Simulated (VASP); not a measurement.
ZrTiO3:

```
Zr Ti O
1.0
     3.64933    0.00000    0.00000
    -1.82467    3.16041    0.00000
     0.00000    0.00000    5.74479
Zr Ti O
1 1 3
Cartesian
  0.0000 0.0000 0.0000
  0.0000 0.0000 2.8724
  1.8144 0.0000 2.8724
  -0.9072 1.5713 2.8724
  0.9175 1.5891 2.8724
```

The cell was built by a generator and needn't be a form met in nature.

| Property | Result |
| --- | --- |
| Program | VASP 6.6.1 |
| Task | relaxation of cell and atoms |
| Functional | PBE |
| Potentials or basis | VASP PAW PBE potentials, release 64 (Zr_sv, Ti_sv, O) |
| Cutoff | 520 eV |
| k mesh | 4 × 4 × 3 |
| Occupations | gaussian, width 0.15 eV |
| Spin | no spin polarisation |

At the start: pressure 49.8 GPa; volume 13.25 Å³/atom.

Q: Where does the relaxation end?

A: Over 12 steps the energy falls by 535.5 meV/atom and the volume is 16.64 Å³/atom (+25.6 %); space group P6/mmm (No. 191, to 0.05 Å).

The path:
```tsv
step	energy change (eV)	largest force (eV/Å)	pressure (GPa)	volume (Å³)
1	0.0000	0.3190	49.80	66.26
2	37.9730	0.0023	-2.36	112.67
3	3.2213	0.0472	-28.04	119.25
4	1.2486	0.0538	-26.35	113.75
5	1.7291	0.2937	69.44	61.59
6	-2.3604	0.0229	-4.06	84.01
7	-2.6638	0.0323	-0.51	82.28
8	-2.6653	0.0363	0.48	81.71
9	-2.6621	0.0401	1.54	81.13
10	-2.6728	0.0213	-0.28	82.83
11	-2.6732	0.0226	-0.33	82.95
12	-2.6777	0.0129	0.11	83.20
```

Final structure:
```
CELL_PARAMETERS angstrom
4.03618 0.00000 0.00000
-2.01809 3.49543 0.00000
0.00000 0.00000 5.89716
ATOMIC_POSITIONS crystal
Zr 0.00000 0.00000 0.00000
Ti 0.00000 0.00000 0.50000
O 0.50084 0.00000 0.50000
O 0.00000 0.50084 0.50000
O 0.49916 0.49916 0.50000
```

Caveat: the k mesh is coarse (spacing up to 0.50 Å⁻¹), so the values aren't converged; the volume moved by over 15 % at a fixed basis, so the end points are rough; the relaxation stopped at a loose force limit of 0.08 eV/Å, so its end isn't a converged minimum.

The PBE cell relaxation behind this (5 atoms in its input) took 3.4 min on one MPI rank of Intel Xeon Platinum 8488C (Sapphire Rapids). Launch command: `mpirun -np 1 vasp_std > vasp.out`. The host was shared with other jobs, which can slow a run.
